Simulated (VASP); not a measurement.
All values below come from PBE GGA, VASP's PBE PAW potentials (set 64) (plane waves; VASP).

VASP input:

File KPOINTS:
```
Automatic mesh
0
Gamma
3 4 1
0 0 0
```

**INCAR**
```
SYSTEM=CdTe(110) slab
PREC=Normal; ENCUT=400; LREAL=F
LASPH=T
EDIFF=1E-6; NELM=100; NELMIN=4
ALGO=Normal; LMAXMIX=4
ISMEAR=0; SIGMA=0.05
GGA=PE
LWAVE=F; LCHARG=F; LORBIT=11
LVHAR=T
DIPOL=0.5 0.5 0.5
LDIPOL=T; IDIPOL=3
```

File POSCAR:
```
CdTe(110) slab
1
    6.6249462673     0.0000000000     0.0000000000
    0.0000000000     4.6845444898     0.0000000000
    0.0000000000     0.0000000000    34.0737017260
Cd Te
8 8
Direct
  0.9453229325   0.0000000000   0.7248489283
  0.5193497579   0.5000000000   0.6766184935
  0.0077607071   0.0000000000   0.6033207243
  0.5063571762   0.5000000000   0.5357192213
  0.0063571762   0.0000000000   0.4642807787
  0.5077607071   0.5000000000   0.3966792757
  0.0193497579   0.0000000000   0.3233815065
  0.4453229325   0.5000000000   0.2751510717
  0.2674837505   0.0000000000   0.6712003350
  0.7440403246   0.5000000000   0.7476363968
  0.2541872118   0.0000000000   0.5340744340
  0.7554981394   0.5000000000   0.6048901943
  0.2554981394   0.0000000000   0.3951098057
  0.7541872118   0.5000000000   0.4659255660
  0.2440403246   0.0000000000   0.2523636032
  0.7674837505   0.5000000000   0.3287996650
```

POTCAR, in this order: Cd Te (PBE.64 set). Program: vasp_std. Read from the step before: WAVECAR.

What VASP printed:

**OUTCAR**
```
 ion  position               nearest neighbor table
   1  0.945  0.000  0.725-  10 2.80  10 2.80   9 2.81
   2  0.519  0.500  0.677-  10 2.84   9 2.88   9 2.88  12 2.90
   3  0.008  0.000  0.603-  11 2.87  12 2.88  12 2.88   9 2.88
   4  0.506  0.500  0.536-  12 2.88  11 2.88  11 2.88  14 2.89
   5  0.006  0.000  0.464-  13 2.88  14 2.88  14 2.88  11 2.89
   6  0.508  0.500  0.397-  14 2.87  13 2.88  13 2.88  16 2.88
   7  0.019  0.000  0.323-  15 2.84  16 2.88  16 2.88  13 2.90
   8  0.445  0.500  0.275-  15 2.80  15 2.80  16 2.81
   9  0.267  0.000  0.671-   1 2.81   2 2.88   2 2.88   3 2.88
  10  0.744  0.500  0.748-   1 2.80   1 2.80   2 2.84
  11  0.254  0.000  0.534-   3 2.87   4 2.88   4 2.88   5 2.89
  12  0.755  0.500  0.605-   4 2.88   3 2.88   3 2.88   2 2.90
  13  0.255  0.000  0.395-   5 2.88   6 2.88   6 2.88   7 2.90
  14  0.754  0.500  0.466-   6 2.87   5 2.88   5 2.88   4 2.89
  15  0.244  0.000  0.252-   8 2.80   8 2.80   7 2.84
  16  0.767  0.500  0.329-   8 2.81   7 2.88   7 2.88   6 2.88
  LATTYP: Found a simple orthorhombic cell.
 ALAT       =     4.6845444898
 B/A-ratio  =     1.4142135445
 C/A-ratio  =     7.2736424641
 Subroutine PRICEL returns:
 Original cell was already a primitive cell.
 Subroutine GETGRP returns: Found  4 space group operations
The static configuration has the point symmetry C_1h.
 The point group associated with its full space group is C_2v.
The dynamic configuration has the point symmetry C_1h.
 Subroutine INISYM returns: Found  4 space group operations
 Subroutine IBZKPT returns following result:
 Found      6 irreducible k-points:

 Following reciprocal coordinates:
            Coordinates               Weight
  0.000000  0.000000  0.000000      1.000000
  0.333333  0.000000  0.000000      2.000000
  0.000000  0.250000  0.000000      2.000000
  0.333333  0.250000  0.000000      4.000000
  0.000000  0.500000  0.000000      1.000000
  0.333333  0.500000  0.000000      2.000000
   k-points           NKPTS =      6   k-points in BZ     NKDIM =      6   number of bands    NBANDS=     86
...
```

OSZICAR:
```
       N       E                     dE             d eps       ncg     rms          rms(c)
DAV:   1    -0.376029055477E+02   -0.37603E+02   -0.18083E-05  1042   0.168E-02    0.969E-03
DAV:   2    -0.376029047174E+02    0.83025E-06   -0.23770E-06   814   0.124E-02    0.335E-03
DAV:   3    -0.376029044618E+02    0.25567E-06   -0.86201E-07   682   0.327E-03    0.137E-03
DAV:   4    -0.376029044732E+02   -0.11432E-07   -0.26405E-07   588   0.159E-03
   1 F= -.37602904E+02 E0= -.37602904E+02  d E =-.827062E-14
```

OUTCAR:
```
------------------------ aborting loop because EDIFF is reached ----------------------------------------
  FORCE on cell =-STRESS in cart. coord.  units (eV):
  Direction    XX          YY          ZZ          XY          YZ          ZX
  --------------------------------------------------------------------------------------
  Total       -1.9523459     -1.9990269     -1.8099715      0.0000000      0.0000000      0.0000000
  in kB       -2.9580009     -3.0287273     -2.7422893      0.0000000      0.0000000      0.0000000
  external PRESSURE =      -2.9096725 kB  Pullay stress =       0.0000000 kB
  volume of cell :     1057.47
      direct lattice vectors                 reciprocal lattice vectors
     6.624946267  0.000000000  0.000000000     0.150944620  0.000000000  0.000000000
     0.000000000  4.684544490  0.000000000     0.000000000  0.213467927  0.000000000
     0.000000000  0.000000000 34.073701726     0.000000000  0.000000000  0.029348147
  FREE ENERGIE OF THE ION-ELECTRON SYSTEM (eV)
  ---------------------------------------------------
  free  energy   TOTEN  =       -37.6029044732 eV

  energy  without entropy=      -37.6029044732  energy(sigma->0) =      -37.60290447

 total charge

# of ion       s       p       d       tot
------------------------------------------
    1        0.500   0.253   9.525  10.278
    2        0.461   0.281   9.529  10.271
    3        0.460   0.279   9.530  10.269
    4        0.460   0.275   9.530  10.265
    5        0.460   0.275   9.530  10.265
    6        0.460   0.279   9.530  10.269
    7        0.461   0.281   9.529  10.271
    8        0.500   0.253   9.525  10.278
    9        1.354   2.032   0.018   3.404
   10        1.369   1.996   0.016   3.382
   11        1.353   2.028   0.017   3.399
   12        1.354   2.027   0.017   3.397
   13        1.354   2.027   0.017   3.397
   14        1.353   2.028   0.017   3.399
   15        1.369   1.996   0.016   3.382
   16        1.354   2.032   0.018   3.404
--------------------------------------------------
tot         14.622  18.343  76.363 109.328
```
(Selected blocks of OUTCAR.)

The run did not end as a converged relaxation.

The cell is a thin slab with vacuum, built from CdTe (zinc blende): (110) face.
